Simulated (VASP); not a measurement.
All values below come from PBE GGA, VASP's PBE PAW potentials (set 64) (plane waves; VASP).

The input files of a VASP run:

### INCAR
```
ALGO = Fast   # Davidson, then RMM-DIIS
IBRION = 2   # conjugate gradients
NELMIN = 4
SIGMA = 0.05   # width (eV)
PREC = Normal
LASPH = .True.
ISYM = 0
ENCUT = 400
LREAL = Auto   # projection in real space or not
LMAXMIX = 4
ISMEAR = 0   # Gaussian
GGA = PE
LCHARG = .False.
SYSTEM = TiSi64
NELM = 100   # most electronic steps
EDIFF = 1E-5   # SCF stop (eV)
NSW = 60   # most ionic steps
EDIFFG = -0.03   # ionic stop
ISIF = 2   # forces and stress, cell fixed
LWAVE = .False.
```

### POSCAR
```
TiSi64
1
   10.9370747000     0.0000000000     0.0000000000
    0.0000000000    10.9370747000     0.0000000000
   -0.0000000000    -0.0000000000    10.9370747000
Si Ti
64 1
Direct
  0.5025800000   0.0002610000   0.0026110000
  0.6261870000   0.1260920000   0.1234320000
  0.7526310000   0.2472720000  -0.0013640000
  0.8746400000   0.3765430000   0.1233300000
  0.7520050000   0.0026700000   0.2481430000
  0.8755380000   0.1222880000   0.3743730000
 -0.0025180000   0.0025220000  -0.0003530000
  0.1274800000   0.1265820000   0.1270230000
  0.2481950000   0.2476520000   0.0005560000
  0.3731660000   0.3762890000   0.1244940000
  0.5001540000   0.5024170000   0.0001200000
  0.6228360000   0.6231120000   0.1252500000
  0.7501350000   0.7507600000  -0.0005440000
  0.8758280000   0.8744300000   0.1256840000
  0.2514770000  -0.0017730000   0.2493130000
  0.3750140000   0.1260310000   0.3736390000
  0.5003020000   0.2506900000   0.2521850000
  0.6242420000   0.3757600000   0.3732960000
  0.7499880000   0.4982460000   0.2523110000
  0.8746230000   0.6268240000   0.3745400000
  0.5022350000  -0.0005260000   0.4990670000
  0.6253980000   0.1269080000   0.6269940000
  0.7505290000   0.2477060000   0.5005370000
  0.8735940000   0.3762850000   0.6271800000
  0.7500810000   0.0005720000   0.7475980000
  0.8752210000   0.1229520000   0.8756330000
 -0.0007530000   0.5014790000  -0.0024940000
  0.1228450000   0.6260170000   0.1250810000
  0.2503960000   0.7518990000  -0.0000680000
  0.3767130000   0.8750570000   0.1273570000
  0.0009220000   0.2480600000   0.2492520000
  0.1270200000   0.3741730000   0.3732820000
  0.2498490000   0.4994080000   0.2506570000
  0.3746510000   0.6236790000   0.3745170000
  0.4995530000   0.7522230000   0.2526490000
  0.6256830000   0.8726980000   0.3762870000
  0.0009870000   0.0018010000   0.4991570000
  0.1225630000   0.1256180000   0.6229230000
  0.2514340000   0.2516260000   0.4994950000
  0.3774510000   0.3731980000   0.6274450000
  0.4998090000   0.5014530000   0.5013970000
  0.6276580000   0.6276140000   0.6224600000
  0.7473260000   0.7502390000   0.4974250000
  0.8758700000   0.8751930000   0.6259200000
  0.2496760000  -0.0012570000   0.7524840000
  0.3762610000   0.1222730000   0.8727870000
  0.5007270000   0.2488290000   0.7494900000
  0.6265550000   0.3741940000   0.8773520000
  0.7512180000   0.5002870000   0.7482380000
  0.8745010000   0.6264520000   0.8777110000
 -0.0023550000   0.7479820000   0.2513260000
  0.1268440000   0.8727280000   0.3768200000
  0.0015840000   0.5010400000   0.4991160000
  0.1246940000   0.6242620000   0.6268810000
  0.2490520000   0.7490200000   0.5024040000
  0.3773200000   0.8775890000   0.6266990000
 -0.0022820000   0.2477400000   0.7503150000
  0.1269680000   0.3771220000   0.8757560000
  0.2525180000   0.4980770000   0.7484620000
  0.3740750000   0.6236570000   0.8739630000
  0.4978920000   0.7493110000   0.7474030000
  0.6252090000   0.8774630000   0.8746970000
  0.0006860000   0.7506180000   0.7523940000
  0.1262950000   0.8767940000   0.8740930000
  0.3772510000   0.3732610000   0.3744920000
```

### KPOINTS
```
Automatic mesh
0
Gamma
1 1 1
0 0 0
```

POTCAR, in this order: Si Ti (PBE.64 set). Program: vasp_gam.

Output

**OSZICAR**
```
...
DAV:   1    -0.348042716255E+03    0.86064E-02   -0.99605E-01   336   0.192E+00    0.522E-01
RMM:   2    -0.348046471818E+03   -0.37556E-02   -0.50145E-02   328   0.548E-01    0.464E-01
RMM:   3    -0.348045343103E+03    0.11287E-02   -0.13353E-02   331   0.311E-01    0.240E-01
RMM:   4    -0.348044513820E+03    0.82928E-03   -0.37023E-03   332   0.152E-01    0.987E-02
RMM:   5    -0.348044604236E+03   -0.90416E-04   -0.13110E-03   348   0.814E-02    0.433E-02
RMM:   6    -0.348044628687E+03   -0.24452E-04   -0.27178E-04   358   0.394E-02    0.235E-02
RMM:   7    -0.348044636172E+03   -0.74844E-05   -0.56644E-05   270   0.170E-02
  12 F= -.34804464E+03 E0= -.34803240E+03  d E =-.449398E-02
       N       E                     dE             d eps       ncg     rms          rms(c)
DAV:   1    -0.348050764194E+03   -0.61355E-02   -0.64359E-01   328   0.155E+00    0.429E-01
RMM:   2    -0.348053129561E+03   -0.23654E-02   -0.33095E-02   328   0.442E-01    0.377E-01
RMM:   3    -0.348052480026E+03    0.64953E-03   -0.89548E-03   331   0.248E-01    0.203E-01
RMM:   4    -0.348051852765E+03    0.62726E-03   -0.23014E-03   332   0.122E-01    0.774E-02
RMM:   5    -0.348051902977E+03   -0.50212E-04   -0.83290E-04   349   0.642E-02    0.333E-02
RMM:   6    -0.348051916096E+03   -0.13118E-04   -0.16540E-04   332   0.315E-02    0.163E-02
RMM:   7    -0.348051920552E+03   -0.44564E-05   -0.41786E-05   249   0.146E-02
  13 F= -.34805192E+03 E0= -.34803202E+03  d E =-.117784E-01
       N       E                     dE             d eps       ncg     rms          rms(c)
DAV:   1    -0.348055738121E+03   -0.38220E-02   -0.53348E-02   328   0.452E-01    0.127E-01
RMM:   2    -0.348055748123E+03   -0.10002E-04   -0.20097E-03   328   0.109E-01    0.601E-02
RMM:   3    -0.348055822800E+03   -0.74678E-04   -0.56164E-04   329   0.581E-02    0.647E-02
RMM:   4    -0.348055760779E+03    0.62021E-04   -0.20439E-04   330   0.356E-02    0.224E-02
RMM:   5    -0.348055763079E+03   -0.22999E-05   -0.47343E-05   248   0.158E-02
  14 F= -.34805576E+03 E0= -.34803866E+03  d E =-.384253E-02
       N       E                     dE             d eps       ncg     rms          rms(c)
DAV:   1    -0.348060416465E+03   -0.46557E-02   -0.48124E-01   328   0.136E+00    0.336E-01
RMM:   2    -0.348061288243E+03   -0.87178E-03   -0.18064E-02   328   0.332E-01    0.178E-01
RMM:   3    -0.348062070307E+03   -0.78206E-03   -0.51871E-03   331   0.181E-01    0.207E-01
RMM:   4    -0.348061402097E+03    0.66821E-03   -0.19186E-03   341   0.111E-01    0.644E-02
RMM:   5    -0.348061439091E+03   -0.36994E-04   -0.49825E-04   351   0.493E-02    0.309E-02
RMM:   6    -0.348061449962E+03   -0.10871E-04   -0.91590E-05   312   0.226E-02    0.809E-03
RMM:   7    -0.348061451321E+03   -0.13591E-05   -0.17038E-05   204   0.104E-02
  15 F= -.34806145E+03 E0= -.34805149E+03  d E =-.953077E-02
       N       E                     dE             d eps       ncg     rms          rms(c)
DAV:   1    -0.348065622430E+03   -0.41725E-02   -0.40268E-02   360   0.384E-01    0.100E-01
RMM:   2    -0.348065745486E+03   -0.12306E-03   -0.17702E-03   328   0.103E-01    0.557E-02
RMM:   3    -0.348065811240E+03   -0.65754E-04   -0.47116E-04   332   0.551E-02    0.599E-02
RMM:   4    -0.348065752940E+03    0.58299E-04   -0.15609E-04   322   0.326E-02    0.197E-02
RMM:   5    -0.348065755677E+03   -0.27364E-05   -0.51482E-05   243   0.152E-02
  16 F= -.34806576E+03 E0= -.34805662E+03  d E =-.430436E-02
       N       E                     dE             d eps       ncg     rms          rms(c)
DAV:   1    -0.348069296181E+03   -0.35432E-02   -0.22155E-01   336   0.900E-01    0.233E-01
RMM:   2    -0.348069984306E+03   -0.68812E-03   -0.97772E-03   328   0.242E-01    0.128E-01
RMM:   3    -0.348070353298E+03   -0.36899E-03   -0.27069E-03   333   0.129E-01    0.140E-01
RMM:   4    -0.348070044231E+03    0.30907E-03   -0.96690E-04   341   0.766E-02    0.478E-02
RMM:   5    -0.348070052964E+03   -0.87328E-05   -0.24133E-04   337   0.352E-02    0.223E-02
RMM:   6    -0.348070057672E+03   -0.47075E-05   -0.52048E-05   272   0.174E-02
  17 F= -.34807006E+03 E0= -.34806277E+03  d E =-.860635E-02
       N       E                     dE             d eps       ncg     rms          rms(c)
DAV:   1    -0.348073927832E+03   -0.38749E-02   -0.78258E-02   328   0.539E-01    0.126E-01
RMM:   2    -0.348074261606E+03   -0.33377E-03   -0.32965E-03   328   0.138E-01    0.121E-01
RMM:   3    -0.348074149743E+03    0.11186E-03   -0.88091E-04   339   0.779E-02    0.583E-02
RMM:   4    -0.348074122292E+03    0.27451E-04   -0.24750E-04   338   0.366E-02    0.254E-02
RMM:   5    -0.348074125561E+03   -0.32686E-05   -0.62703E-05   301   0.193E-02
  18 F= -.34807413E+03 E0= -.34806821E+03  d E =-.406789E-02
       N       E                     dE             d eps       ncg     rms          rms(c)
DAV:   1    -0.348075723818E+03   -0.16015E-02   -0.14176E-01   328   0.726E-01    0.167E-01
RMM:   2    -0.348076352830E+03   -0.62901E-03   -0.60396E-03   328   0.187E-01    0.163E-01
RMM:   3    -0.348076144703E+03    0.20813E-03   -0.15886E-03   339   0.105E-01    0.763E-02
RMM:   4    -0.348076104257E+03    0.40447E-04   -0.44337E-04   338   0.492E-02    0.356E-02
RMM:   5    -0.348076109978E+03   -0.57211E-05   -0.11688E-04   333   0.262E-02    0.119E-02
RMM:   6    -0.348076112174E+03   -0.21957E-05   -0.24796E-05   210   0.130E-02
  19 F= -.34807611E+03 E0= -.34807176E+03  d E =-.605450E-02
       N       E                     dE             d eps       ncg     rms          rms(c)
DAV:   1    -0.348078384406E+03   -0.22744E-02   -0.69971E-02   336   0.518E-01    0.117E-01
RMM:   2    -0.348078563276E+03   -0.17887E-03   -0.24208E-03   328   0.121E-01    0.590E-02
RMM:   3    -0.348078626150E+03   -0.62874E-04   -0.56636E-04   334   0.603E-02    0.506E-02
RMM:   4    -0.348078602991E+03    0.23159E-04   -0.21077E-04   341   0.352E-02    0.279E-02
RMM:   5    -0.348078601931E+03    0.10600E-05   -0.52417E-05   251   0.173E-02
  20 F= -.34807860E+03 E0= -.34807510E+03  d E =-.248976E-02
       N       E                     dE             d eps       ncg     rms          rms(c)
DAV:   1    -0.348079024854E+03   -0.42186E-03   -0.22026E-02   376   0.290E-01    0.652E-02
RMM:   2    -0.348079083944E+03   -0.59090E-04   -0.77874E-04   328   0.690E-02    0.348E-02
RMM:   3    -0.348079112821E+03   -0.28878E-04   -0.20587E-04   336   0.363E-02    0.360E-02
RMM:   4    -0.348079095970E+03    0.16852E-04   -0.77309E-05   287   0.217E-02    0.152E-02
RMM:   5    -0.348079096662E+03   -0.69262E-06   -0.19885E-05   207   0.105E-02
  21 F= -.34807910E+03 E0= -.34807602E+03  d E =-.298449E-02
       N       E                     dE             d eps       ncg     rms          rms(c)
DAV:   1    -0.348079116256E+03   -0.20286E-04   -0.11493E-03   384   0.661E-02    0.149E-02
RMM:   2    -0.348079119640E+03   -0.33843E-05   -0.42885E-05   263   0.164E-02    0.865E-03
RMM:   3    -0.348079121301E+03   -0.16608E-05   -0.11457E-05   195   0.887E-03    0.915E-03
RMM:   4    -0.348079120296E+03    0.10054E-05   -0.45635E-06   177   0.561E-03
  22 F= -.34807912E+03 E0= -.34807613E+03  d E =-.300812E-02
       N       E                     dE             d eps       ncg     rms          rms(c)
DAV:   1    -0.348080082475E+03   -0.96117E-03   -0.29872E-02   336   0.332E-01    0.895E-02
RMM:   2    -0.348080349279E+03   -0.26680E-03   -0.20251E-03   328   0.109E-01    0.118E-01
RMM:   3    -0.348080184081E+03    0.16520E-03   -0.46415E-04   334   0.584E-02    0.352E-02
RMM:   4    -0.348080182290E+03    0.17909E-05   -0.10511E-04   323   0.242E-02    0.228E-02
RMM:   5    -0.348080181283E+03    0.10073E-05   -0.27913E-05   213   0.137E-02
  23 F= -.34808018E+03 E0= -.34807743E+03  d E =-.106099E-02
```

**OUTCAR**
```
------------------------ aborting loop because EDIFF is reached ----------------------------------------
  FORCE on cell =-STRESS in cart. coord.  units (eV):
  Direction    XX          YY          ZZ          XY          YZ          ZX
  --------------------------------------------------------------------------------------
  Total        5.7869985      5.6876668      5.7474960      0.4686461      0.3609503     -0.7459675
  in kB        7.0869671      6.9653220      7.0385910      0.5739209      0.4420328     -0.9135387
  external PRESSURE =       7.0302934 kB  Pullay stress =       0.0000000 kB
  volume of cell :     1308.29
      direct lattice vectors                 reciprocal lattice vectors
    10.937074700  0.000000000  0.000000000     0.091432127  0.000000000  0.000000000
     0.000000000 10.937074700  0.000000000     0.000000000  0.091432127  0.000000000
     0.000000000  0.000000000 10.937074700     0.000000000  0.000000000  0.091432127
 POSITION                                       TOTAL-FORCE (eV/Angst)
 -----------------------------------------------------------------------------------
      5.45246     10.92223      0.00782        -0.012329     -0.006654     -0.010121
      6.84939      1.37366      1.31721         0.006148     -0.011258     -0.023153
      8.23106      2.76550     10.93177        -0.004238      0.007671      0.006939
      9.57681      4.10485      1.39396         0.011916      0.000828     -0.002853
      8.18490      0.01893      2.73575        -0.001023     -0.002917     -0.001435
      9.56622      1.35503      4.09951         0.006619      0.015219     -0.006536
      0.00477     10.93696      0.00315         0.003134     -0.007675     -0.008187
      1.36305      1.37529      1.36122         0.004182     -0.007031     -0.005308
      2.75478      2.73081      0.01348        -0.007570     -0.013986      0.012898
      4.08107      4.12537      1.37537        -0.000391     -0.005209      0.003877
      5.47800      5.45269      0.01968        -0.000939      0.004847     -0.002199
      6.84021      6.84451      1.35843         0.001778      0.000632     -0.004191
      8.21489      8.20362     10.93470        -0.005149      0.002474      0.003481
      9.55919      9.58720      1.37189        -0.000114     -0.002916     -0.012354
      2.71628     10.93158      2.71705         0.011953      0.006455      0.007992
      4.10169      1.26335      4.09870         0.005009      0.018628      0.003389
      5.53107      2.66269      2.75196         0.000073      0.003506     -0.003822
      6.92636      4.10664      4.10186         0.003581     -0.002587      0.006157
      8.20577      5.48343      2.71996        -0.000140     -0.004469      0.001139
      9.57718      6.80878      4.10016         0.001314      0.002035     -0.000458
      5.48569     10.91264      5.48614        -0.010498      0.004079     -0.007285
      6.83068      1.37734      6.83089         0.000001     -0.004357     -0.001329
      8.22542      2.72215      5.47877        -0.000173     -0.000929      0.001901
      9.56431      4.10614      6.84361         0.005362      0.007341     -0.004036
      8.19159      0.01402      8.19162         0.005589     -0.004373      0.006849
      9.57049      1.36053      9.56406        -0.000819      0.001476      0.005899
     10.93174      5.44091     10.93221        -0.003899      0.004969     -0.008211
      1.30380      6.91997      1.29148        -0.010441      0.001823     -0.005824
      2.77669      8.22024     10.91758        -0.010309     -0.002303      0.008525
      4.10777      9.56811      1.39344        -0.002626     -0.000447      0.000722
      0.01114      2.72618      2.75178         0.016987     -0.000105     -0.000235
      1.36669      4.12500      4.07784         0.021605      0.005105      0.002053
      2.64178      5.54628      2.64654         0.019063      0.001411      0.009098
      4.08572      6.81494      4.07906        -0.012259      0.008424     -0.001917
      5.47513      8.18092      2.75037        -0.000425      0.004457      0.003008
      6.84274      9.57532      4.09441        -0.000798     -0.004954      0.005472
      0.00784     10.92327      5.44891        -0.006948     -0.010195     -0.007092
      1.32514      1.37127      6.84169        -0.022979     -0.013562      0.007534
      2.75115      2.66968      5.52546         0.005030      0.001427      0.011375
      4.10153      4.11000      6.92941         0.008202     -0.005017     -0.004790
      5.54327      5.45314      5.54506        -0.009136     -0.008617     -0.009381
      6.85066      6.89658      6.83782        -0.004899      0.015057      0.007398
      8.23335      8.20997      5.43768        -0.007325     -0.008580      0.008928
      9.57117      9.58101      6.84359        -0.000198     -0.009757     -0.006711
      2.73991      0.01825      8.18266        -0.001321     -0.006026     -0.000585
      4.10086      1.35551      9.56765        -0.002298      0.011392     -0.000817
      5.47845      2.72279      8.22589         0.004815     -0.003657     -0.000611
      6.84230      4.10851      9.56467        -0.002247      0.004020     -0.001734
      8.18561      5.46742      8.18537        -0.000414      0.004592     -0.010345
      9.56277      6.82886      9.55702        -0.011773      0.012667     -0.009088
     10.92540      8.21436      2.76628         0.000689      0.006294     -0.003190
      1.39084      9.56640      4.10384         0.012817     -0.003588     -0.000841
      0.01436      5.45291      5.47690         0.007763     -0.002755      0.005019
      1.36227      6.84414      6.83089        -0.000607      0.001346      0.007411
      2.75608      8.18212      5.46765        -0.001874     -0.004801      0.014548
      4.09928      9.57000      6.84385        -0.003354      0.000886     -0.006683
      0.00189      2.76155      8.22260        -0.005995      0.009758      0.011318
      1.39121      4.10373      9.57613         0.012036     -0.001864      0.008231
      2.71641      5.48454      8.20654         0.009775     -0.004879     -0.004676
      4.10683      6.80633      9.57247        -0.005395      0.007981      0.002971
      5.44797      8.20105      8.22582        -0.009397      0.004980      0.001372
      6.84412      9.57738      9.56896         0.005099     -0.006291     -0.000045
      0.00236      8.20287      8.20656        -0.001692      0.002101      0.000831
      1.37306      9.58785      9.55503        -0.007074     -0.004647     -0.004870
      4.09318      4.11629      4.09006        -0.001473     -0.007478      0.004579
 -----------------------------------------------------------------------------------
    total drift:                               -0.007504      0.023442      0.011807
  FREE ENERGIE OF THE ION-ELECTRON SYSTEM (eV)
  ---------------------------------------------------
  free  energy   TOTEN  =      -348.0801812832 eV

  energy  without entropy=     -348.0746855036  energy(sigma->0) =     -348.07743339

 reached required accuracy - stopping structural energy minimisation
```
(Selected blocks of OUTCAR.)

File CONTCAR:
```
TiSi64
   1.00000000000000
    10.9370747000000001    0.0000000000000000    0.0000000000000000
     0.0000000000000000   10.9370747000000001    0.0000000000000000
     0.0000000000000000    0.0000000000000000   10.9370747000000001
  Si              Ti
    64     1
Direct
     0.4985303714583944    0.9986424327511628    0.0007154494455109
     0.6262543001421322    0.1255969604634841    0.1204357537649299
     0.7525830146077828    0.2528555155000948    0.9995146610582656
     0.8756283373593120    0.3753152613157631    0.1274523279740610
     0.7483632679278157    0.0017307234391087    0.2501352446182229
     0.8746597889815141    0.1238936070792146    0.3748268658985556
     0.0004359649611736    0.9999895776881915    0.0002882312351879
     0.1246263689423672    0.1257454792782804    0.1244594942025875
     0.2518752385777974    0.2496834718409442    0.0012327843884140
     0.3731412508103585    0.3771912177808092    0.1257529934426717
     0.5008654844288130    0.4985506050206818    0.0017997441540234
     0.6254152625523628    0.6258079980055842    0.1242037370671102
     0.7511052818627554    0.7500748509278941    0.9997824933528449
     0.8740168902894011    0.8765777119045173    0.1254347121642442
     0.2483548497775858    0.9994974036328227    0.2484260210783074
     0.3750259046469280    0.1155106330294083    0.3747532236568422
     0.5057176270556935    0.2434553492220996    0.2516178722382784
     0.6332921728643373    0.3754786426963253    0.3750416162132616
     0.7502705601918384    0.5013616566149517    0.2486914777619484
     0.8756623804249576    0.6225416362144073    0.3748861387824864
     0.5015679098824501    0.9977662303553833    0.5016094372882663
     0.6245438251044563    0.1259333027714888    0.6245626136804577
     0.7520674099858775    0.2488920832352946    0.5009356046165139
     0.8744853037552650    0.3754330971756797    0.6257258637914294
     0.7489748606965062    0.0012814897775119    0.7489770279082807
     0.8750501482720522    0.1243962767937312    0.8744626361779991
     0.9995126266458032    0.4974741594165046    0.9995550996003701
     0.1192096434908605    0.6327080038464938    0.1180823909843742
     0.2538787218481558    0.7515936874455937    0.9982172392375337
     0.3755824185057025    0.8748330878293401    0.1274055912019606
     0.0010183543026365    0.2492600836453919    0.2516011365370331
     0.1249590016942925    0.3771573194779521    0.3728451298074278
     0.2415431442862210    0.5071082166217408    0.2419791667498540
     0.3735664505353112    0.6231042030873408    0.3729568659518771
     0.5006028285621030    0.7479990312324873    0.2514721058745048
     0.6256467074243750    0.8754915847784175    0.3743607888759443
     0.0007170766681427    0.9987382588961241    0.4982054827281095
     0.1211605991155128    0.1253783309568562    0.6255500103859569
     0.2515436036859228    0.2440947435345270    0.5052042309351726
     0.3750112360341488    0.3757863611665841    0.6335706208980085
     0.5068329955329836    0.4985919180024211    0.5069962222208373
     0.6263701524313952    0.6305690627929100    0.6251963044724099
     0.7527922666870136    0.7506552130501412    0.4971784484061653
     0.8751124438761494    0.8760118793823588    0.6257240663677961
     0.2505155397317881    0.0016682948743488    0.7481581776182410
     0.3749499744766164    0.1239373829502796    0.8747902276812161
     0.5009067408398885    0.2489503350985864    0.7521103910996280
     0.6256062806151423    0.3756499773448505    0.8745179044857678
     0.7484281062843092    0.4998976249378371    0.7484058446321175
     0.8743445975958984    0.6243767394221863    0.8738188038659569
     0.9989323459962285    0.7510565008632072    0.2529265891247610
     0.1271673544594015    0.8746761322463220    0.3752223816838143
     0.0013126938921970    0.4985715003204958    0.5007641822900067
     0.1245549765489461    0.6257738952112307    0.6245624011614846
     0.2519943036497248    0.7481083891693224    0.4999184557357017
     0.3748060594887195    0.8750056541807066    0.6257479635427843
     0.0001724554038685    0.2524942655499715    0.7518099587507276
     0.1272010195249322    0.3752130664278558    0.8755657593946439
     0.2483671513845331    0.5014630559948251    0.7503411037417922
     0.3754957785801779    0.6223174981436161    0.8752308511154461
     0.4981191836960078    0.7498390138632586    0.7521041875452064
     0.6257726173437300    0.8756798860601405    0.8749105632058217
     0.0002157643487930    0.7500056571141088    0.7503428098222065
     0.1255415096454290    0.8766373931032247    0.8736364798737100
     0.3742484996070052    0.3763613774456294    0.3739630364329523
```

The supercell is sampled at Γ alone, which is coarse: total energies, pressure and levels can be off, energies of defects by several tenths of an eV.

The cell is a supercell with a defect, built from Si (diamond): Ti on a tetrahedral interstitial site, relaxed as one end point of a hop between interstitial sites. The run is not spin-polarised, so no state with unpaired spins was tried.
